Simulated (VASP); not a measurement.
Consider the following.

```
CELL_PARAMETERS angstrom
      1.77011    -3.06592     0.00000
      1.77011     3.06592     0.00000
      0.00000     0.00000     6.55909
ATOMIC_POSITIONS crystal
  Ti 0.97554 0.02446 0.00000
  Se 0.33333 0.66667 0.23619
  Se 0.66667 0.33333 0.76381
```

These are PBE GGA, VASP's PBE PAW potentials (set 64) (plane waves; VASP) values and carry that method's errors. Settings: 480 eV cut-off, 10×10×4 Γ-centred mesh, first-order Methfessel-Paxton smearing of 0.10 eV, potentials Ti_sv Se.

Without a dispersion term in the relaxation, distances and binding between the weakly bound layers, chains or molecules are unreliable, and so is what depends on them.

Question: Which forces act on the atoms, in eV/Å?

Answer: 
```csv
atom,Fx,Fy,Fz
Ti1,0.000,-0.319,0.041
Se2,0.000,0.101,0.071
Se3,0.000,0.217,-0.112
```

Question: Give the stress tensor in GPa (positive for a compressed cell).

Answer: 
```
 0.74   0.00   0.00
 0.00   0.75  -0.42
 0.00  -0.42   0.80
```
The pressure is its mean diagonal, 0.76 GPa.

The compound is TiSe2 in the 1T layered structure. This cell was strained or had an atom moved on purpose.
